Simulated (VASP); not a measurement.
These are PBEsol GGA, VASP's PBE PAW potentials (set 64) (plane waves; VASP) values and carry that method's errors.

The input files of a VASP run:

INCAR:
```
ALGO=Normal
EDIFF=1E-7
ENCUT=520
GGA=PS
ICHARG=11
ISMEAR=0
LASPH=.TRUE.
LCHARG=.FALSE.
LMAXMIX=6
LORBIT=11
LREAL=.FALSE.
LWAVE=.FALSE.
NELM=100
PREC=Accurate
SIGMA=0.05
SYSTEM=PtAl2
```

**POSCAR**
```
PtAl2
1
    0.0000000000     2.9471084779     2.9471084779
    2.9471084779     0.0000000000     2.9471084779
    2.9471084779     2.9471084779     0.0000000000
Al Pt
2 1
Direct
  0.2500000000   0.2500000000   0.2500000000
  0.7500000000   0.7500000000   0.7500000000
  0.0000000000   0.0000000000   0.0000000000
```

**KPOINTS**
```
k-points along high-symmetry lines
15
Line-mode
Reciprocal
  0.000000   0.000000   0.000000 ! GAMMA
  0.500000   0.000000   0.500000 ! X

  0.500000   0.000000   0.500000 ! X
  0.625000   0.250000   0.625000 ! U

  0.375000   0.375000   0.750000 ! K
  0.000000   0.000000   0.000000 ! GAMMA

  0.000000   0.000000   0.000000 ! GAMMA
  0.500000   0.500000   0.500000 ! L

  0.500000   0.500000   0.500000 ! L
  0.500000   0.250000   0.750000 ! W

  0.500000   0.250000   0.750000 ! W
  0.500000   0.000000   0.500000 ! X
```

POTCAR, in this order: Al Pt (PBE.64 set). Program: vasp_std. Read from the step before: CHGCAR.

What VASP printed:

**OSZICAR**
```
       N       E                     dE             d eps       ncg     rms          rms(c)
DAV:   1     0.545670466538E+02    0.54567E+02   -0.68386E+03  2184   0.113E+03
DAV:   2    -0.163226386651E+02   -0.70890E+02   -0.62588E+02  2528   0.191E+02
DAV:   3    -0.181965357026E+02   -0.18739E+01   -0.18607E+01  2764   0.314E+01
DAV:   4    -0.182126341850E+02   -0.16098E-01   -0.16089E-01  2560   0.336E+00
DAV:   5    -0.182129168014E+02   -0.28262E-03   -0.28260E-03  2720   0.467E-01
DAV:   6    -0.182129238035E+02   -0.70020E-05   -0.70023E-05  2600   0.726E-02
DAV:   7    -0.182129240077E+02   -0.20425E-06   -0.20410E-06  2740   0.127E-02
DAV:   8    -0.182129240130E+02   -0.52542E-08   -0.53390E-08  2056   0.216E-03
   1 F= -.18212924E+02 E0= -.18212186E+02  d E =-.147693E-02
```

OUTCAR:
```
 val. band max:        8.3616491982   @ k =   0.5000   0.4464   0.5536

 cond. band min:       8.3912047376   @ k =   0.2500   0.0000   0.2500



 k-point     1 :       0.0000    0.0000    0.0000
  band No.  band energies     occupation
      1      -2.4083      2.00000
      2       2.7834      2.00000
      3       2.7834      2.00000
      4       2.7834      2.00000
      5       4.1498      2.00000
      6       4.1498      2.00000
      7      10.9350      0.00000
      8      11.6843      0.00000
      9      11.6843      0.00000
     10      11.6843      0.00000
     11      13.3559      0.00000
     12      13.3559      0.00000

 k-point     2 :       0.0357    0.0000    0.0357
  band No.  band energies     occupation
      1      -2.3846      2.00000
      2       2.7680      2.00000
      3       2.7922      2.00000
      4       2.7922      2.00000
      5       4.1375      2.00000
      6       4.1557      2.00000
      7      10.9375      0.00000
      8      11.4698      0.00000
      9      11.4698      0.00000
     10      11.5642      0.00000
     11      13.4037      0.00000
     12      13.5778      0.00000

 k-point     3 :       0.0714    0.0000    0.0714
  band No.  band energies     occupation
      1      -2.3136      2.00000
      2       2.7231      2.00000
      3       2.8187      2.00000
      4       2.8187      2.00000
      5       4.1008      2.00000
      6       4.1730      2.00000
      7      10.9446      0.00000
      8      11.0089      0.00000
      9      11.0089      0.00000
     10      11.2300      0.00000
     11      13.5456      0.00000
     12      13.5785      0.00000

 k-point     4 :       0.1071    0.0000    0.1071
  band No.  band energies     occupation
      1      -2.1956      2.00000
      2       2.6522      2.00000
      3       2.8630      2.00000
      4       2.8630      2.00000
      5       4.0410      2.00000
      6       4.2010      2.00000
      7      10.4778      0.00000
...
```

The density is held fixed in this step, so its total energy and stress have no physical meaning. Unless said otherwise, spin-orbit coupling is left out, though it shifts the bands of the heavy elements here.

The compound is PtAl2 in the fluorite structure. It was relaxed first. It is a metal in this run: bands cross the Fermi level, so the "val. band max" and "cond. band min" lines only give the levels just below and above it on the sampled k-points, not the edges of a gap. That Fermi level and the occupations come from filling the bands on the path's k-points alone; the true Fermi level has to be taken from a run on a uniform mesh.
